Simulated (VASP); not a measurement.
```yaml
crystal:
  lattice:
    - [3.77750, 0.00000, 0.00000]
    - [0.00000, 3.77750, 0.00000]
    - [0.00000, 0.00000, 3.77750]
  atoms:
    - { symbol: Cu, position: [0.00000, 0.50000, 0.50000] }
    - { symbol: Cu, position: [0.50000, 0.00000, 0.50000] }
    - { symbol: Cu, position: [0.50000, 0.50000, 0.00000] }
    - { symbol: Au, position: [0.00000, 0.00000, 0.00000] }
```

Calculation: PBE GGA, VASP's PBE PAW potentials (set 64) (plane waves; VASP). Run with 480 eV cut-off, 12×12×12 Γ-centred mesh, first-order Methfessel-Paxton smearing of 0.10 eV, potentials Cu Au.

Each row applies one change to this cell, which was relaxed at other settings and keeps the small stress of the first row; at a fixed cut-off the stress holds a Pulay part, so it need not integrate to ΔE exactly. Stress is in GPa, positive when the cell is compressed.

| change | ΔE (meV/atom) | σxx | σyy | σzz | largest shear component, with its sign (GPa) |
|---|---|---|---|---|---|
| none | 0.0 | 0.44 | 0.44 | 0.44 | 0.00 |
| biaxial strain of +0.5 % in the xy plane | 0.1 | -1.08 | -1.08 | -0.94 | 0.00 |
| biaxial strain of -0.5 % in the xy plane | 1.2 | 1.94 | 1.94 | 1.66 | 0.00 |
| biaxial strain of +1.0 % in the xy plane | 1.3 | -2.44 | -2.44 | -2.16 | 0.00 |
| biaxial strain of -1.0 % in the xy plane | (withheld) | (withheld) | (withheld) | (withheld) | (withheld) |
| biaxial strain of +1.5 % in the xy plane | 3.6 | -3.76 | -3.76 | -3.21 | 0.00 |
| biaxial strain of -1.5 % in the xy plane | 7.8 | 5.44 | 5.44 | 4.42 | 0.00 |
| biaxial strain of +2.0 % in the xy plane | 7.2 | -5.04 | -5.04 | -4.20 | 0.00 |
| biaxial strain of -2.0 % in the xy plane | (withheld) | (withheld) | (withheld) | (withheld) | (withheld) |
| biaxial strain of +2.5 % in the xy plane | 11.7 | -6.20 | -6.20 | -5.14 | 0.00 |
| biaxial strain of -2.5 % in the xy plane | 20.5 | 9.29 | 9.29 | 7.54 | 0.00 |
| biaxial strain of +3.0 % in the xy plane | 17.3 | -7.30 | -7.30 | -6.03 | 0.00 |
| biaxial strain of -3.0 % in the xy plane | 29.2 | 11.42 | 11.42 | 9.18 | 0.00 |

Q: Some entries are withheld; supply them.

A: 
- biaxial strain of -2.0 % in the xy plane, ΔE (meV/atom): 13.4
- biaxial strain of -2.0 % in the xy plane, σxx: 7.30
- biaxial strain of -2.0 % in the xy plane, σyy: 7.30
- biaxial strain of -2.0 % in the xy plane, σzz: 5.93
- biaxial strain of -2.0 % in the xy plane, largest shear component, with its sign (GPa): 0.00
- biaxial strain of -1.0 % in the xy plane, ΔE (meV/atom): 3.8
- biaxial strain of -1.0 % in the xy plane, σxx: 3.64
- biaxial strain of -1.0 % in the xy plane, σyy: 3.64
- biaxial strain of -1.0 % in the xy plane, σzz: 2.98
- biaxial strain of -1.0 % in the xy plane, largest shear component, with its sign (GPa): 0.00

Failed runs are left out, and for metals the shear rows, which the mesh's noise covers.

The compound is Cu3Au in the L1_2 structure.
